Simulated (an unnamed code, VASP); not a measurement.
# Te2Mo (2H-MoTe2 monolayer) in two plane-wave programs, part 2 of 2

One calculation is typed for both programs; each brings its own data sets. How far apart do they land? Of the first pair: The structure shown is the start of the unnamed-code relaxation below; VASP solves that cell, so the two are compared at the walk's first step.

VASP 6.6.1 and the unnamed code.

So far: Starting point; the unnamed code: relaxation, PBE with D4; VASP: single point, PBE with D4, start cell, pair 1.

## Step 3: VASP: single point, PBE with D4, start cell, pair 1 (continued)

Level of this step: PBE with D4, no spin polarisation; plane waves and PAW (Te, Mo_sv) (VASP).

Numbers of over 12 decimals in the logs are rounded to 6 here.

From OUTCAR (step 3):

```text
ion  position               nearest neighbor table
   1  0.333  0.667  0.287-   3 2.79   3 2.79   3 2.79
   2  0.333  0.667  0.407-   3 2.79   3 2.79   3 2.79
   3  0.000  0.000  0.347-   1 2.79   2 2.79   1 2.79   1 2.79   2 2.79   2 2.79

  LATTYP: Found a hexagonal cell.
 ALAT       =     3.5500000000
 C/A-ratio  =     8.8304802817

 Subroutine GETGRP returns: Found 12 space group operations
 (whereof  6 operations were pure point group operations)

The static configuration has the point symmetry C_3v.
 The point group associated with its full space group is D_3h.

 Found     19 irreducible k-points:

   k-points           NKPTS =     19   k-points in BZ     NKDIM =     19   number of bands    NBANDS=     19

   dimension x,y,z NGX =    24 NGY =   24 NGZ =  210
   dimension x,y,z NGXF=    48 NGYF=   48 NGZF=  420

   ENCUT  =  400.0 eV  29.40 Ry    5.42 a.u.   5.79  5.79 51.12*2*pi/ulx,y,z

   NELECT =      26.0000    total number of electrons

 k-points in reciprocal lattice and weights: Automatic mesh
   0.00000000  0.00000000  0.00000000       0.007
   0.08333333  0.00000000  0.00000000       0.042
   0.16666667  0.00000000  0.00000000       0.042
   0.25000000  0.00000000  0.00000000       0.042
   0.33333333  0.00000000  0.00000000       0.042
   0.41666667  0.00000000  0.00000000       0.042
   0.50000000  0.00000000  0.00000000       0.021
   0.08333333  0.08333333  0.00000000       0.042
   0.16666667  0.08333333  0.00000000       0.083
[...]
0.33333333  0.25000000  0.00000000       0.083
   0.33333333  0.33333333  0.00000000       0.014

 dipolmoment           0.000000      0.000000      0.000010 electrons x Angstroem

 average (electrostatic) potential at core
       1 -96.1428       2 -96.1428       3 -83.5099

 E-fermi :  -1.4312

 k-point     1 :       0.0000    0.0000    0.0000
  band No.  band energies     occupation
    ...
      9      -3.3453      2.00000
     10      -3.3453      2.00000
     11      -2.6631      2.00000
     12      -2.6631      2.00000
     13      -2.5839      2.00000
     14       1.0055      0.00000
     15       1.0055      0.00000
     16       1.1915      0.00000
     17       1.1915      0.00000
     18       2.0637      0.00000
    ...

 k-point     2 :       0.0833    0.0000    0.0000
  band No.  band energies     occupation
    ...
      9      -3.5610      2.00000
     10      -3.2700      2.00000
     11      -2.7856      2.00000
     12      -2.6598      2.00000
     13      -2.5779      2.00000
     14       0.5982      0.00000
     15       0.6366      0.00000
     16       0.9991      0.00000
     17       1.0676      0.00000
     18       2.2369      0.00000
    ...

 k-point     3 :       0.1667    0.0000    0.0000
  band No.  band energies     occupation
    ...
      9      -4.1547      2.00000
     10      -3.0875      2.00000
     11      -3.0582      2.00000
     12      -2.8407      2.00000
     13      -2.6131      2.00000
     14      -0.2040      0.00000
     15       0.0684      0.00000
     16       0.5545      0.00000
     17       1.1979      0.00000
     18       2.5508      0.00000
    ...

  DFT-D4 for vdW energy calculation

  Edisp (eV):   -1.26022

  Total      -2.43849    -2.43849    -4.18262     0.00000    -0.00000     0.00000
  in kB     -11.41910   -11.41909   -19.58658     0.00000    -0.00000     0.00000
  external pressure =      -14.14 kB  Pullay stress =        0.00 kB

  energy-cutoff  :      400.00
  volume of cell :      342.14
      direct lattice vectors                 reciprocal lattice vectors
     3.550000000  0.000000000  0.000000000     0.281690141  0.162633888  0.000000000
    -1.775000000  3.074390000  0.000000000     0.000000000  0.325267777  0.000000000
     0.000000000  0.000000000 31.348205000     0.000000000  0.000000000  0.031899753

 POSITION                                       TOTAL-FORCE (eV/Angst)
 -----------------------------------------------------------------------------------
     -0.00000      2.04959      9.00000         0.000000     -0.000000      1.085145
     -0.00000      2.04959     12.77410         0.000000     -0.000000     -1.085145
      0.00000      0.00000     10.88705        -0.000000      0.000000      0.000000
 -----------------------------------------------------------------------------------
    total drift:                                0.000000     -0.000003      0.000210

  FREE ENERGIE OF THE ION-ELECTRON SYSTEM (eV)
  ---------------------------------------------------
  free  energy   TOTEN  =       -19.2106623164 eV

  energy  without entropy=      -19.2106595710  energy(sigma->0) =      -19.21066094

 vacuum level on the upper side and lower side of the slab         2.805         2.805

 total charge
# of ion       s       p       d       tot
------------------------------------------
    1        1.385   1.950   0.052   3.387
    2        1.385   1.950   0.052   3.387
    3        2.238   6.126   3.890  12.254
--------------------------------------------------
tot          5.007  10.026   3.994  19.027

[... 3 further parts left out ...]
```

This run has no spin polarisation, so a moment on Mo, if there is one, isn't seen.

## Step 4: Comparison

Known differences besides the potentials themselves: the unnamed code cuts the interaction across the vacuum, VASP repeats the sheet with a dipole correction (LDIPOL); the data sets hold 46 valence electrons in the unnamed code (on its default PAW (the set named soft_2) files) and 26 in VASP; the cutoff is 420 eV in the unnamed code and 400 eV in VASP. Total energies have different zeros and are not compared.

Forces (eV/Å; atoms numbered as in POSCAR):

| atom | unnamed code x, y, z | VASP x, y, z |
| --- | --- | --- |
| Te1 | 0.000, 0.000, 1.089 | 0.000, 0.000, 1.085 |
| Te2 | 0.000, 0.000, -1.089 | 0.000, 0.000, -1.085 |
| Mo3 | 0.000, 0.000, 0.000 | 0.000, 0.000, 0.000 |

The forces differ by 1.9 meV/Å r.m.s., which is 0.4 % of the r.m.s. force of 0.512 eV/Å (both taken over all components). Where the cell holds vacuum, a pressure given here is an average over it and none of the material.

## Step 5: unnamed code: relaxation, PBE with D4

This run makes the geometry at which the two programs are then compared.

The structure compared here is the end of the unnamed-code relaxation.

This is the run of step 2 again, met here at its other cell.

## Step 6: VASP: single point, PBE with D4, relaxed cell, pair 2

The same cell, functional, mesh and smearing now go to VASP, with its own data sets.

File INCAR:

```
SYSTEM = Te2Mo
PREC = Accurate
ENCUT = 400
EDIFF = 1E-06
NELM = 120
ISMEAR = -1
SIGMA = 0.05
LREAL = .FALSE.
ALGO = Normal
GGA = PE
IVDW = 13
NBANDS = 19
LASPH = .TRUE.
LORBIT = 11
LWAVE = .FALSE.
LCHARG = .FALSE.
ISIF = 2
LDIPOL = .TRUE.
IDIPOL = 3
DIPOL = 0.5 0.5 0.347
LVHAR = .TRUE.
GGA_COMPAT = .FALSE.
EFERMI = MIDGAP
NELMDL = -8
```

File POSCAR:

```
Te2Mo
1.0
    3.5029316150      0.0000000000      0.0000000000
   -1.7514658075      3.0336277663      0.0000000000
    0.0000000000      0.0000000000     31.3482052618
Te Mo
2 1
Direct
    0.3333333333      0.6666666667      0.2894009821
    0.3333333333      0.6666666667      0.4051875103
    0.0000000000      0.0000000000      0.3472942462
```

File KPOINTS:

```
Automatic mesh
0
Gamma
12 12 1
0 0 0
```

The projector-augmented-wave data sets are Te and Mo_sv (PBE family, release 64).

Started as:

```console
> mpirun -np 1 vasp_std
```

Output:

```text
[... set-up lines as in an earlier step ...]
 entering main loop
       N       E                     dE             d eps       ncg     rms          rms(c)
DAV:   1     0.118904319119E+03    0.11890E+03   -0.11097E+04  1026   0.809E+02
DAV:   2    -0.860352641921E+01   -0.12751E+03   -0.12481E+03  1032   0.176E+02
DAV:   3    -0.184674043254E+02   -0.98639E+01   -0.97959E+01  1054   0.439E+01
DAV:   4    -0.186666194603E+02   -0.19922E+00   -0.19868E+00  1030   0.656E+00
[...]
DAV:  23    -0.180051878827E+02   -0.39705E-05   -0.53911E-08   616   0.866E-04    0.304E-04
DAV:  24    -0.180051908991E+02   -0.30164E-05   -0.54795E-08   588   0.597E-04    0.277E-04
DAV:  25    -0.180051915989E+02   -0.69978E-06   -0.48165E-09   488   0.270E-04
   1 F= -.19323587E+02 E0= -.19323586E+02  d E =-.614422E-06
```

OUTCAR, selected parts (step 6):

```text
  Edisp (eV):   -1.31840

  Total      -0.09669    -0.09669    -0.06228     0.00000    -0.00000     0.00000
  in kB      -0.46505    -0.46505    -0.29954     0.00000    -0.00000     0.00000
  external pressure =       -0.41 kB  Pullay stress =        0.00 kB

 POSITION                                       TOTAL-FORCE (eV/Angst)
 -----------------------------------------------------------------------------------
     -0.00000      2.02242      9.07220        -0.000000      0.000000     -0.006936
     -0.00000      2.02242     12.70190        -0.000000      0.000000      0.006936
      0.00000      0.00000     10.88705         0.000000     -0.000000      0.000000
 -----------------------------------------------------------------------------------
    total drift:                                0.000000     -0.000000      0.000224

  FREE ENERGIE OF THE ION-ELECTRON SYSTEM (eV)
  ---------------------------------------------------
  free  energy   TOTEN  =       -19.3235867677 eV

  energy  without entropy=      -19.3235861533  energy(sigma->0) =      -19.32358646

[... 1 part as in an earlier step ...]

[... 2 further parts left out ...]
[key lines of the parts left out:]
E-fermi :  -1.3721
```

## Step 7: Side by side

What differs besides the data sets and the points named for the pairs above, as far as they apply: the data sets hold 46 valence electrons in the unnamed code (on its default PAW (the set named soft_2) files) and 26 in VASP. Total energies have different zeros and are not compared.

Compared:

| quantity | unnamed code | VASP | difference |
| --- | --- | --- | --- |
| gap on the k mesh (eV) | 1.189 | 1.189 | +0.001 |

The largest component of a force difference here is 8 meV/Å. A gap on the mesh is an upper bound, since the band edges may lie between its points. Where the cell holds vacuum, a pressure given here is an average over it and none of the material.

## Step 8: Outcome

```json
{"r.m.s. force difference (single point, PBE with D4, start cell, pair 1)": "0.37 % of the r.m.s. force", "difference in gap on the k mesh (single point, PBE with D4, relaxed cell, pair 2)": "8.1e-4 eV"}
```

**Reading.** The r.m.s. force difference is 0.37 % of the r.m.s. force (single point, PBE with D4, start cell, pair 1), within the 3 % picked in this series as the mark of a large difference. The data sets hold unlike numbers of valence electrons (46 in the unnamed code and 26 in VASP), so part of the differences may come from the potentials. How closely two codes agree says nothing of how well the functional describes the real material.

[Lines on the potential files, build, host, timing and source positions are cut from VASP's logs without a mark.]

[Logs are printed without paths, hosts, clocks, repeated set-up lines and the standing remarks that a program may print on its own settings, such as how far it seeks lower states.]

[Hosts, paths, dates, database ids (printed as entryN), source tags and the programs' standing remarks are cut or masked in the printed files.]

[VASP runs that did not converge can be left out without a line of their own.]
